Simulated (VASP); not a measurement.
VASP runs on TaS2 (space group P6_3/mmc) share one base input (LDA (Ceperley-Alder, Perdew-Zunger), plane waves, VASP's LDA PAW potentials (set 64)) and change the settings named in each case.

**INCAR**
```
# general
SYSTEM   =  TaS2
PREC     =  Accurate
ENCUT    =  300   # plane-wave cut-off (eV)
LREAL    =  .FALSE.
LASPH    =  .TRUE.   # aspherical one-centre terms

# electronic loop
EDIFF    =  1E-6
NELM     =  100   # most electronic steps
ALGO     =  Normal   # blocked Davidson
LMAXMIX  =  6   # l cut-off of mixed one-centre charges

# smearing
ISMEAR   =  -1
SIGMA    =  0.1   # width (eV)

# ions
ISIF     =  2

# output
LWAVE    =  .FALSE.
LCHARG   =  .FALSE.
```

### KPOINTS
```
K-points
0
Gamma
  8 8 2
0 0 0
```

**POSCAR**
```
TaS2
1.0
  3.3389500000   0.0000000000   0.0000000000
 -1.6694750000   2.8916160000   0.0000000000
  0.0000000000   0.0000000000  17.5854700000
Ta S
2 4
direct
  0.6666670000   0.3333330000   0.2500000000
  0.3333330000   0.6666670000   0.7500000000
  0.0000000000   0.0000000000   0.3381100000
  0.0000000000   0.0000000000   0.6618900000
  0.0000000000   0.0000000000   0.8381100000
  0.0000000000   0.0000000000   0.1618900000
```

POTCAR, in this order: Ta_pv S (LDA.64 set). Program: vasp_std.

```json
[
 {"change": "base run", "E(σ→0) (eV/atom)": "-8.4547", "pressure (GPa)": "-3.65", "−TS (eV)": "-0.1478"},
 {"change": "GGA = PS, POTCAR Ta_pv S (PBE.64 set)", "E(σ→0) (eV/atom)": "…", "pressure (GPa)": "…", "−TS (eV)": "…"},
 {"change": "GGA_COMPAT = .FALSE., LNONCOLLINEAR = .TRUE., LSORBIT = .TRUE., MAGMOM = 0.0 0.0 0.0 0.0 0.0 0.0 0.0 0.0 0.0 0.0 0.0 0.0 0.0 0.0 0.0 0.0 0.0 0.0, program vasp_ncl", "E(σ→0) (eV/atom)": "…", "pressure (GPa)": "…", "−TS (eV)": "…"},
 {"change": "KPOINTS 4×4×1 Γ-centred mesh", "E(σ→0) (eV/atom)": "-8.4267", "pressure (GPa)": "-3.37", "−TS (eV)": "-0.2223"},
 {"change": "LDAU = .TRUE., LDAUJ = 0 0, LDAUL = 2 -1, LDAUTYPE = 2, LDAUU = 7.0 0", "E(σ→0) (eV/atom)": "-6.4356", "pressure (GPa)": "1.32", "−TS (eV)": "-0.1307"}
]
```

Question: Fill in the missing entries.

Answer: 
- GGA_COMPAT = .FALSE., LNONCOLLINEAR = .TRUE., LSORBIT = .TRUE., MAGMOM = 0.0 0.0 0.0 0.0 0.0 0.0 0.0 0.0 0.0 0.0 0.0 0.0 0.0 0.0 0.0 0.0 0.0 0.0, program vasp_ncl, E(σ→0) (eV/atom): -8.6884
- GGA_COMPAT = .FALSE., LNONCOLLINEAR = .TRUE., LSORBIT = .TRUE., MAGMOM = 0.0 0.0 0.0 0.0 0.0 0.0 0.0 0.0 0.0 0.0 0.0 0.0 0.0 0.0 0.0 0.0 0.0 0.0, program vasp_ncl, pressure (GPa): -3.60
- GGA_COMPAT = .FALSE., LNONCOLLINEAR = .TRUE., LSORBIT = .TRUE., MAGMOM = 0.0 0.0 0.0 0.0 0.0 0.0 0.0 0.0 0.0 0.0 0.0 0.0 0.0 0.0 0.0 0.0 0.0 0.0, program vasp_ncl, −TS (eV): -0.1371
- GGA = PS, POTCAR Ta_pv S (PBE.64 set), E(σ→0) (eV/atom): -8.1891
- GGA = PS, POTCAR Ta_pv S (PBE.64 set), pressure (GPa): -2.00
- GGA = PS, POTCAR Ta_pv S (PBE.64 set), −TS (eV): -0.1456

Energies of different potentials or functionals have different zeros.

The structure comes from a computed database's TaS2 entry (P6_3/mmc); it is a hypothetical stacking, not the real 2H phase: the layers lie much further apart (c = 17.59 Å), with S directly above S across the gap. How it stands against other phases isn't given here. The cell was not relaxed at this level.
